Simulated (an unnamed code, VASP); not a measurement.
## TiSe2 (1T-TiSe2, 1 layer) in two plane-wave programs

Wanted: the spread between two codes on one cell, functional and k mesh. The structure shown is the start of the unnamed-code relaxation below; VASP solves that cell, so the two are compared at the walk's first step.

Program: the unnamed code. Level of theory: plane waves, with VASP 6.6.1 beside it; PBE and PBE with D3(BJ). Results are calculated unless marked as measured.

## (1) The structure

The cell holds 3 atoms: 2 Se and 1 Ti. Its edges and angles: a = 3.540 Å, b = 3.540 Å, c = 20.405 Å, α = 90.0°, β = 90.0°, γ = 120.0°. Vacuum lies along c.

## (2) the unnamed code: relaxation, PBE

The unnamed code runs on its default PAW (the set named soft_2) files.

The two programs are compared at the cell with which this relaxation starts, whose forces are those of its first step.

input.yaml

```yaml
crystal:
  lattice:
    - [3.54, 0.0, 0.0]
    - [-1.77, 3.0657299294, 0.0]
    - [0.0, 0.0, 20.4049375912]
  atoms:
    - { symbol: Se, position: [0.6666666667, 0.3333333333, 0.4165658416] }
    - { symbol: Ti, position: [0.0, 0.0, 0.5] }
    - { symbol: Se, position: [0.3333333333, 0.6666666667, 0.5834341584] }
kpoints:
  mp_grid: { grid: [12, 12, 1] }
hamiltonian:
  xc: pbe
scf:
  occupations: { method: fermi_dirac, width: 0.05 }
  convergence: { dr2_threshold: 1.0e-08 }
efield:
  axis: 3
  dipole_correction: true
  ramp_position: 0.97
  ramp_width: 0.04
relax:
  f_tol: 0.01
  cell: { fix: [c, alpha, beta] }
output:
  write_potential: true
  write_density: true
  volumetric_format: npy
```

Started as:

```
> dft run input.yaml --threads 8 --pin off --max-ram 16384MiB --backend cpu --events-out ev --progress --plain --runs-dir out
```

Numbers of over 12 decimals in the logs are rounded to 6 here.

What it wrote:

```text
Warning: relax.cell: scf.convergence.dr2_threshold = 1e-8 eV is looser than the 3e-10 eV advised for a relaxation that steers and ends on the stress (1e-10 eV for each atom of the cell: 3). What an SCF threshold leaves in a stress goes as its square root, and in the free energy as the threshold itself, and one threshold admits the most on a small cell: [figures from the program's tests cut] Set scf.convergence.dr2_threshold to 3e-10 eV or tighter. The threshold is an SCF's pass mark: one that does not reach it within its budget of iterations ends unconverged, or closes short of it on a stop that the run arms, and scf.convergence.dr2_threshold's page says what that costs each kind of run
Engine: dft, aarch64-unknown-linux-gnu
Pseudopotentials: kind: paw
Pseudopotential: Se, paw, valence charge 16, recommended cutoff 420 eV (normal), Se.paw
Pseudopotential: Ti, paw, valence charge 12, recommended cutoff 420 eV (normal), Ti.paw
Functional definition: PBE
  parameter kappa = 0.804
  parameter beta = 0.066725
  exchange = pbe_x(kappa = kappa, mu = beta*pi^2/3)
  correlation = pbe_c(beta = beta)
Crystal: 3 atoms, lattice volume = 221.448 Å³
Basis set: ecut = 420 eV, 4311 PW (Γ), exchange–correlation on 48×48×288 points (8 copies of the dense FFT grid, shifted against one another)
Bands: 27, of which v1, the nominal top of the filled ones, is band 22 counted from 1 (21 counted from 0)
Symmetry: 6 space group operations
k-points: 19 of 144 (time reversal used)
Non-local potential: Se, projectors of the file, l = 0: 2, l = 1: 2, l = 2: 3, l = 3: 1
Non-local potential: Ti, projectors of the file, l = 0: 3, l = 1: 2, l = 2: 3, l = 3: 1
PAW form: soft (Blöchl's): semilocal exchange-correlation on the pseudo side does not see the compensation charge
PAW one-centre angular grid: Se, 590 points (default); XC on 64 Gauss nodes
PAW one-centre angular grid: Ti, 590 points (default); XC on 64 Gauss nodes
Initial density: superposition of atomic densities (neutral atoms: chi_scale 0, normalization atom), corrected by the library's trained network
Initial wavefunctions: pseudopotential atomic-orbital guess
Functional: x = pbe(κ = 0.804, μ = 0.219515), c = pbe(β = 0.066725)
SCF iter   1: F=—  HF=-13440.968884 eV  |F-HF|=—  |Δ(HF+E_count)|=         —  Δρ=9.19e-4  dr2=1.63e-3  ethr=1.77e-3  p=0.000 e·Å  D=6.80e-5 V/Å  ΔV_dip=-0.00 eV  dr2_dipole=7.36e-11  V_vac-E_F(+/−)=5.45/5.46 eV  ⟨swp⟩=7.6  Hψ=2376  notcnv=0
efield: sawtooth ramp at fractional position 0.9700 (set: `efield.ramp_position`, or a place that a band, a saddle search or an elastic batch's reference lends), width 0.0400; the density the first Hamiltonian is built on has a dipole p = 0.000 e·Å; the dipole correction subtracts the counter field D = 6.80e-5 V/Å, which shifts the + side's vacuum level by -0.00 eV against the − side's; the planar-averaged density in the ramp window peaks in size at 1.5e-5 e/Å³
preconditioner: auto → LDOS  [insulator: Δε(μ)=0.127 eV  Ē_g=6.619 eV  σ=0.050 eV  W_gap=0.55  n_scr=30 (ndim 8)  ℏωp=10.0 eV  f_vac=0.667  D(μ)=0.80/eV (n_scr^D=4)  ε∞_Penn≈3.3  β→1.0]
SCF iter   2: F=—  HF=-13440.970549 eV  |F-HF|=—  |Δ(HF+E_count)|=   1.67e-3  Δρ=3.86e-4  dr2=3.01e-4  ethr=3.71e-6  p=0.000 e·Å  D=4.36e-5 V/Å  ΔV_dip=-0.00 eV  dr2_dipole=3.58e-8  V_vac-E_F(+/−)=5.34/5.34 eV  ⟨swp⟩=2.8  Hψ=1154  notcnv=0
SCF iter   3: F=—  HF=-13440.970485 eV  |F-HF|=—  |Δ(HF+E_count)|=   6.38e-5  Δρ=1.70e-4  dr2=8.07e-5  ethr=6.83e-7  p=-0.000 e·Å  D=-2.85e-5 V/Å  ΔV_dip=0.00 eV  dr2_dipole=5.12e-8  V_vac-E_F(+/−)=5.35/5.35 eV  ⟨swp⟩=2.8  Hψ=1007  notcnv=0
SCF iter   4: F=—  HF=-13440.970470 eV  |F-HF|=—  |Δ(HF+E_count)|=   1.55e-5  Δρ=8.07e-5  dr2=3.27e-5  ethr=1.83e-7  p=0.000 e·Å  D=1.63e-5 V/Å  ΔV_dip=-0.00 eV  dr2_dipole=2.91e-8  V_vac-E_F(+/−)=5.35/5.35 eV  ⟨swp⟩=2.0  Hψ=626  notcnv=0
SCF iter   5: F=—  HF=-13440.970465 eV  |F-HF|=—  |Δ(HF+E_count)|=   4.48e-6  Δρ=3.28e-5  dr2=2.96e-6  ethr=7.44e-8  p=0.000 e·Å  D=4.01e-6 V/Å  ΔV_dip=-0.00 eV  dr2_dipole=1.02e-9  V_vac-E_F(+/−)=5.35/5.35 eV  ⟨swp⟩=1.2  Hψ=517  notcnv=0
SCF iter   6: F=—  HF=-13440.970510 eV  |F-HF|=—  |Δ(HF+E_count)|=   4.46e-5  Δρ=9.16e-6  dr2=2.77e-7  ethr=6.74e-9  p=0.000 e·Å  D=1.48e-6 V/Å  ΔV_dip=-0.00 eV  dr2_dipole=1.89e-10  V_vac-E_F(+/−)=5.35/5.35 eV  ⟨swp⟩=2.0  Hψ=647  notcnv=0
SCF iter   7: F=-13440.970510 eV  HF=-13440.970510 eV  |F-HF|=6.64e-8  |Δ(HF+E_count)|=   5.61e-8  Δρ=1.93e-6  dr2=7.40e-9  ethr=2.27e-11  p=0.000 e·Å  D=5.16e-7 V/Å  ΔV_dip=-0.00 eV  dr2_dipole=2.59e-12  V_vac-E_F(+/−)=5.35/5.35 eV  ⟨swp⟩=8.1  Hψ=3400  notcnv=0
SCF 1 converged in 7 iterations: F = -13440.970510 eV  dr2 = 7.40e-9
[...]
SCF iter   6: F=-13441.192121 eV  HF=-13441.192121 eV  |F-HF|=5.53e-9  |Δ(HF+E_count)|=   5.31e-8  Δρ=5.94e-7  dr2=3.60e-10  ethr=2.27e-11  p=-0.000 e·Å  D=-2.68e-6 V/Å  ΔV_dip=0.00 eV  dr2_dipole=9.73e-14  V_vac-E_F(+/−)=5.36/5.36 eV  ⟨swp⟩=9.1  Hψ=3020  notcnv=0
SCF 4 converged in 6 iterations: F = -13441.192121 eV  dr2 = 3.60e-10
relax step   4: F+E_penalty+E_count = -13441.19212124 eV  Δ(F+E_penalty+E_count) = -3.968e-4 eV  max|allowed force component| = 2.401e-3 eV/Å  Δτ_max = 0.0048 Å  P = -0.007 GPa  Ω = 221.385 Å³  energy of the carried Pulay correction = +1.248e-6 eV  fix = [c, alpha, beta]  reactions: c -0.006 GPa  (6 SCF iters, accepted)
Initial wavefunctions: pseudopotential atomic-orbital guess (no wavefunctions were taken with the density)
iter 1 solved again at ethr=1.39e-7 eV; its pass at ethr=3.10e-3 eV (dr2=6.13e-5 eV) is discarded
SCF iter   1: F=—  HF=-13441.192094 eV  |F-HF|=—  |Δ(HF+E_count)|=         —  Δρ=8.50e-7  dr2=1.37e-9  ethr=1.39e-7  p=-0.000 e·Å  D=-2.68e-6 V/Å  ΔV_dip=0.00 eV  dr2_dipole=3.76e-13  V_vac-E_F(+/−)=5.36/5.36 eV  ⟨swp⟩=4.0  Hψ=3852  notcnv=0
efield: sawtooth ramp at fractional position 0.9700 (set: `efield.ramp_position`, or a place that a band, a saddle search or an elastic batch's reference lends), width 0.0400; the density the first Hamiltonian is built on has a dipole p = -0.000 e·Å; the dipole correction subtracts the counter field D = -2.68e-6 V/Å, which shifts the + side's vacuum level by +0.00 eV against the − side's; the planar-averaged density in the ramp window peaks in size at 6.7e-6 e/Å³
eigensolver tolerance schedule: the retry pair's looser diagonalisation over-reported the residual by 44801.09 of it (diagonalisation noise at an unbounded share of the residual, at the tolerance the schedule requests for it); recorded, not acted on — ethr = c·dr2/N_el stays at c = 1.0e-1
preconditioner: auto → LDOS  [metal: Δε(μ)=0.041 eV  Ē_g=6.984 eV  σ=0.050 eV  W_gap=0.20  n_scr=30 (ndim 8)  ℏωp=10.0 eV  f_vac=0.681  D(μ)=1.02/eV (n_scr^D=4)  β→1.0]
SCF iter   2: F=—  HF=-13441.192120 eV  |F-HF|=—  |Δ(HF+E_count)|=   2.58e-5  Δρ=8.30e-7  dr2=4.72e-9  ethr=3.11e-12  p=-0.000 e·Å  D=-2.88e-6 V/Å  ΔV_dip=0.00 eV  dr2_dipole=2.94e-12  V_vac-E_F(+/−)=5.36/5.36 eV  ⟨swp⟩=13.6  Hψ=3862  notcnv=0
SCF iter   3: F=-13441.192120 eV  HF=-13441.192120 eV  |F-HF|=8.00e-11  |Δ(HF+E_count)|=   1.34e-9  Δρ=2.96e-7  dr2=1.67e-10  ethr=3.11e-12  p=-0.000 e·Å  D=-2.64e-6 V/Å  ΔV_dip=0.00 eV  dr2_dipole=1.52e-14  V_vac-E_F(+/−)=5.36/5.36 eV  ⟨swp⟩=6.0  Hψ=2995  notcnv=0
SCF 5 converged in 3 iterations: F = -13441.192120 eV  dr2 = 1.67e-10
relax step   5: F+E_penalty+E_count = -13441.19211994 eV  Δ(F+E_penalty+E_count) = +1.303e-6 eV  max|allowed force component| = 2.405e-3 eV/Å  Δτ_max = 0.0000 Å  P = -0.007 GPa  Ω = 221.385 Å³  fix = [c, alpha, beta]  reactions: c -0.005 GPa  stress off target by 7.27e-3 GPa on what of the cell is left free  SCF on the basis re-selected at this cell (its energy is not comparable with the rows above)  (3 SCF iters)
basis re-selected at this cell: Δ(F+E_penalty+E_count) = +1.303e-6 eV, ΔP = +0.000 GPa vs the last step (what re-selecting the basis moved, of the pressure what is left beyond the Pulay correction that the steps carried, after the strain that the cell walked since its last selection, with what the two solves' SCF thresholds leave and, on support functions, any second-order correction that the steps lacked; it is no m [...]
WARN: The input density's exchange-correlation potential varies sharply where the density is thin. Do not read a vacuum level from v_tot or v_xc, or from such a field of the output density. On a cell that repeats whose density bears no net charge and no dipole along the vacuum's axis use v_es (v_loc + v_h of the components); under efield.dipole_correction with no amplitude use v_es + v_field, which holds any external [...]
SCF converged after 3 iterations
Free energy (F): -13441.192120 eV
Harris-Foulkes:  -13441.192120 eV  (|F-HF|=8.00e-11)
Internal energy: -13441.184381 eV  (E = F + TS)
E sigma→0 (E₀):  -13441.188251 eV
Entropy (-TS):   -0.007739 eV (-2.580 meV/atom)
Fermi energy:    -0.965179 eV
Dipole field:    D = -0.000002 V/Å  (p = -0.000003 e·Å, saw-weighted, corrected)
Work function:   Φ+ = 5.3552 eV   Φ− = 5.3552 eV
Levels:          The Fermi level and band energies are counted from a zero that moves with the ramp; work functions are not
--- Per-component energies (eV) ---
  E_band       = -1385.091395
  E_kinetic    = 508.343754
  E_local      = -37424.610673  (includes V_loc(G=0)·N_el)
  E_nonlocal   = -1185.253444
  E_hartree    = 18383.023926
  E_xc         = -306.442236
  E_vxc        = -318.964762  (∫ρ·V_xc dr)
  E_paw        = -4868.809527  (= ΣΔE_a)
  E_vpaw       = 269.348530  (= ΣTr[D̂ρ^β])
  E_aug_tail   = -0.001098  (compensation charges beyond the density's cutoff)
  E_efield     = 0.000000  (sawtooth field / dipole correction)
  E_vefield    = 0.000022  (∫n·V_field dr)
  E_ewald      = 11452.564916
  E_smearing   = -0.007739  (= −TS)
  E_closure    = 0.000000  (closes the sum)
  Σ components = -13441.192120   (vs F -13441.192120, Δ=0.00e0)
--- Forces (eV/Å), atoms counted from 1 ---
  atom   1  Se    -0.00000000     0.00000000     0.00240025
  atom   2  Ti     0.00000000     0.00000000     0.00000494
  atom   3  Se     0.00000000    -0.00000000    -0.00240517
  max |Σ_I F_I| component: 1.05e-8 eV/Å
--- Stress (GPa, compression-positive) ---
       -0.007267       0.000000       0.000000
        0.000000      -0.007267      -0.000000
        0.000000      -0.000000      -0.005352
  P = ⅓ Tr σ = -0.0066 GPa (-0.066 kbar)
--- Band table (eV; the first three rows and the last of 19) ---
  k-point 0: bands = [... 18 lower, -3.1173, -2.3436, -0.4865, -0.4865, -0.4726, -0.4726, -0.1287, 2.5301, ... 1 higher]
  k-point 1: bands = [... 18 lower, -3.0977, -2.0998, -1.3344, -1.0062, -0.3534, 0.0075, 0.1568, 2.1478, ... 1 higher]
  k-point 2: bands = [... 18 lower, -3.0573, -2.5121, -1.8657, -1.4774, -0.4633, 0.3501, 0.4170, 1.6334, ... 1 higher]
  k-point 18: bands = [... 18 lower, -4.8459, -3.5912, -3.1947, -3.1946, 0.1781, 0.4869, 0.4869, 1.9445, ... 1 higher]
--- Relaxed structure (4 steps of the walk, 4 accepted, 1 SCFs on fresh bases) ---
  F+E_penalty+E_count = -13441.19211994 eV   max|allowed force component| = 2.405e-3 eV/Å   (the final SCF, on the basis selected at the relaxed cell)
  cell:  # Å, volume = 221.3849 Å³
    - [3.539493, 0.0, 0]
    - [-1.769747, 3.065291, 0]
    - [0, 0, 20.4049375912]
  atoms:
    - { symbol: Se, position: [0.666667, 0.333333, 0.424084] }
    - { symbol: Ti, position: [0, 0, 0.500000] }
    - { symbol: Se, position: [0.333333, 0.666667, 0.575916] }
```

It took 7.1 s on 8 threads of Arm Neoverse V1, shared host; peak memory 0.68 GiB.

## (3) VASP: single point, PBE, start cell

The same cell, functional, mesh and smearing now go to VASP, with its own data sets.

Lines of VASP's logs that name or quote its potential files are left out.

INCAR

```
SYSTEM = TiSe2
PREC = Accurate
ENCUT = 400
EDIFF = 1E-06
NELM = 120
ISMEAR = -1
SIGMA = 0.05
LREAL = .FALSE.
ALGO = Normal
GGA = PE
NBANDS = 18
LASPH = .TRUE.
LORBIT = 11
LWAVE = .FALSE.
LCHARG = .FALSE.
ISIF = 2
LDIPOL = .TRUE.
IDIPOL = 3
DIPOL = 0.5 0.5 0.5
LVHAR = .TRUE.
GGA_COMPAT = .FALSE.
NELMDL = -8
KPAR = 2
```

POSCAR

```
TiSe2
1.0
    3.5400000000      0.0000000000      0.0000000000
   -1.7700000000      3.0657300000      0.0000000000
    0.0000000000      0.0000000000     20.4049380000
Se Ti
2 1
Direct
    0.6666666667      0.3333333333      0.4165658332
    0.3333333333      0.6666666667      0.5834341668
    0.0000000000      0.0000000000      0.5000000000
```

KPOINTS

```
Automatic mesh
0
Gamma
12 12 1
0 0 0
```

Potentials, in the order of the species: Se and Ti_sv (PBE family, release 64).

Started as:

```
> mpirun -np 2 vasp_std
```

What it wrote:

```text
[banner, memory and clock lines left out]
running    2 mpi-ranks, on    1 nodes
 distrk:  each k-point on    1 cores,    2 groups
 distr:  one band on    1 cores,    1 groups

 POSCAR found type information on POSCAR SeTi
 POSCAR found :  2 types and       3 ions
 LDA part: xc-table for (Slater+PW92), standard interpolation
 POSCAR, INCAR and KPOINTS ok, starting setup
 FFT: planning ... GRIDC
 FFT: planning ... GRID_SOFT
 FFT: planning ... GRID
 WAVECAR not read
 entering main loop
       N       E                     dE             d eps       ncg     rms          rms(c)
DAV:   1     0.147289572947E+03    0.14729E+03   -0.99551E+03   836   0.878E+02
DAV:   2    -0.351402806583E+00   -0.14764E+03   -0.14410E+03   882   0.240E+02
DAV:   3    -0.204223002435E+02   -0.20071E+02   -0.19786E+02  1186   0.761E+01
DAV:   4    -0.214106770085E+02   -0.98838E+00   -0.98582E+00   940   0.158E+01
DAV:   5    -0.214982675104E+02   -0.87591E-01   -0.87554E-01  1060   0.340E+00
DAV:   6    -0.214989187691E+02   -0.65126E-03   -0.65121E-03   984   0.405E-01
DAV:   7    -0.214989376744E+02   -0.18905E-04   -0.18905E-04  1028   0.579E-02
DAV:   8    -0.214989378865E+02   -0.21209E-06   -0.21206E-06   984   0.671E-03    0.118E+01
DAV:   9    -0.208487716622E+02    0.65017E+00   -0.48576E+01   778   0.440E+01    0.164E+01
DAV:  10    -0.186854140307E+02    0.21634E+01   -0.50890E+01   890   0.417E+01    0.609E+00
DAV:  11    -0.179937631552E+02    0.69165E+00   -0.38855E+00   734   0.141E+01    0.124E+00
DAV:  12    -0.180093337597E+02   -0.15571E-01   -0.21021E-01   908   0.298E+00    0.147E+00
DAV:  13    -0.179831301591E+02    0.26204E-01   -0.19120E-01   860   0.286E+00    0.322E-01
DAV:  14    -0.179848786998E+02   -0.17485E-02   -0.39801E-02   776   0.143E+00    0.472E-01
[...]
DAV:  20    -0.179813345649E+02   -0.77646E-04   -0.29671E-05   826   0.372E-02    0.775E-03
DAV:  21    -0.179813678597E+02   -0.33295E-04   -0.78225E-06   744   0.203E-02    0.179E-03
DAV:  22    -0.179813765920E+02   -0.87323E-05   -0.13356E-06   732   0.433E-03    0.172E-03
DAV:  23    -0.179813857127E+02   -0.91207E-05   -0.47349E-07   580   0.410E-03    0.861E-04
DAV:  24    -0.179813956777E+02   -0.99650E-05   -0.59527E-07   656   0.253E-03    0.769E-04
DAV:  25    -0.179814006527E+02   -0.49750E-05   -0.24481E-07   586   0.261E-03    0.426E-04
DAV:  26    -0.179814017114E+02   -0.10587E-05   -0.29883E-08   466   0.909E-04    0.186E-04
DAV:  27    -0.179814022810E+02   -0.56960E-06   -0.32565E-08   524   0.617E-04
   1 F= -.17981402E+02 E0= -.17977869E+02  d E =-.706692E-02
```

Parts of OUTCAR (step 3):

```text
ion  position               nearest neighbor table
   1  0.667  0.333  0.417-   3 2.66   3 2.66   3 2.66
   2  0.333  0.667  0.583-   3 2.66   3 2.66   3 2.66
   3  0.000  0.000  0.500-   1 2.66   2 2.66   1 2.66   2 2.66   1 2.66   2 2.66

  LATTYP: Found a hexagonal cell.
 ALAT       =     3.5400000000
 C/A-ratio  =     5.7641067797

 Subroutine GETGRP returns: Found 12 space group operations
 (whereof 12 operations were pure point group operations)

The static configuration has the point symmetry D_3d.

 Found     19 irreducible k-points:

   k-points           NKPTS =     19   k-points in BZ     NKDIM =     19   number of bands    NBANDS=     18

   dimension x,y,z NGX =    24 NGY =   24 NGZ =  140
   dimension x,y,z NGXF=    48 NGYF=   48 NGZF=  280

   ENCUT  =  400.0 eV  29.40 Ry    5.42 a.u.   5.77  5.77 33.28*2*pi/ulx,y,z

   NELECT =      24.0000    total number of electrons

 k-points in reciprocal lattice and weights: Automatic mesh
   0.00000000  0.00000000  0.00000000       0.007
   0.08333333  0.00000000  0.00000000       0.042
   0.16666667 -0.00000000  0.00000000       0.042
   0.25000000 -0.00000000  0.00000000       0.042
   0.33333333  0.00000000  0.00000000       0.042
   0.41666667  0.00000000  0.00000000       0.042
   0.50000000 -0.00000000  0.00000000       0.021
   0.08333333  0.08333333  0.00000000       0.042
   0.16666667  0.08333333  0.00000000       0.083
[...]
0.33333333  0.25000000  0.00000000       0.083
   0.33333333  0.33333333  0.00000000       0.014

 dipolmoment           0.000000      0.000000     -0.000000 electrons x Angstroem

 average (electrostatic) potential at core
       1 -60.2749       2 -60.2749       3 -84.2212

 E-fermi :  -2.3876

 k-point     1 :       0.0000    0.0000    0.0000
  band No.  band energies     occupation
    ...
      6     -15.0253      2.00000
      7      -6.6745      2.00000
      8      -4.0093      2.00000
      9      -3.9346      2.00000
     10      -3.9346      2.00000
     11      -1.7955      0.00001
     12      -1.7930      0.00001
     13      -1.7930      0.00001
     14      -1.7187      0.00000
     15      -1.7187      0.00000
    ...

 k-point     2 :       0.0833    0.0000    0.0000
  band No.  band energies     occupation
    ...
      7      -6.5849      2.00000
      8      -4.4297      2.00000
      9      -3.9236      2.00000
     10      -3.6265      2.00000
     11      -2.5681      1.94731
     12      -2.2175      0.06454
     13      -1.8218      0.00002
     14      -1.3754      0.00000
     15      -1.3455      0.00000
     16       0.3266      0.00000
    ...

 k-point     3 :       0.1667   -0.0000    0.0000
  band No.  band energies     occupation
    ...
      8      -4.9261      2.00000
      9      -3.9126      2.00000
     10      -3.7327      2.00000
     11      -3.4753      2.00000
     12      -2.6327      1.98525
     13      -1.9237      0.00019
     14      -1.1746      0.00000
     15      -1.0772      0.00000
     16      -0.1070      0.00000
     17       0.5063      0.00000
    ...

  Total       -1.9801510     -1.9801511     -4.7631301      0.0000000      0.0000000      0.0000000
  in kB      -14.3263791    -14.3263798    -34.4612144      0.0000000      0.0000000      0.0000000
  external PRESSURE =     -21.0379911 kB  Pullay stress =       0.0000000 kB

  energy-cutoff  :      400.00
  volume of cell :      221.45
      direct lattice vectors                 reciprocal lattice vectors
     3.540000000  0.000000000  0.000000000     0.282485876  0.163093293  0.000000000
    -1.770000000  3.065730000  0.000000000     0.000000000  0.326186585  0.000000000
     0.000000000  0.000000000 20.404938000     0.000000000  0.000000000  0.049007745

 POSITION                                       TOTAL-FORCE (eV/Angst)
 -----------------------------------------------------------------------------------
      1.77000      1.02191      8.50000         0.000000     -0.000000      1.375949
     -0.00000      2.04382     11.90494        -0.000000      0.000000     -1.375949
      0.00000      0.00000     10.20247         0.000000      0.000000      0.000000
 -----------------------------------------------------------------------------------
    total drift:                               -0.000000      0.000000     -0.000000

  FREE ENERGIE OF THE ION-ELECTRON SYSTEM (eV)
  ---------------------------------------------------
  free  energy   TOTEN  =       -17.9814022810 eV

  energy  without entropy=      -17.9743353561  energy(sigma->0) =      -17.97786882

 vacuum level on the upper side and lower side of the slab         2.967         2.967

 total charge
# of ion       s       p       d       tot
------------------------------------------
    1        1.477   2.294   0.027   3.798
    2        1.477   2.294   0.027   3.798
    3        2.162   6.124   1.754  10.040
--------------------------------------------------
tot          5.117  10.711   1.808  17.636

[... 3 further parts left out ...]
```

(Continued in part 2 of 2.)

[Lines on the potential files, build, host, timing and source positions are cut from VASP's logs without a mark.]

[Logs are printed without paths, hosts, clocks, repeated set-up lines and the standing remarks that a program may print on its own settings, such as how far it seeks lower states.]

[Hosts, paths, dates, database ids (printed as entryN), source tags and the programs' standing remarks are cut or masked in the printed files.]

[VASP runs that did not converge can be left out without a line of their own.]
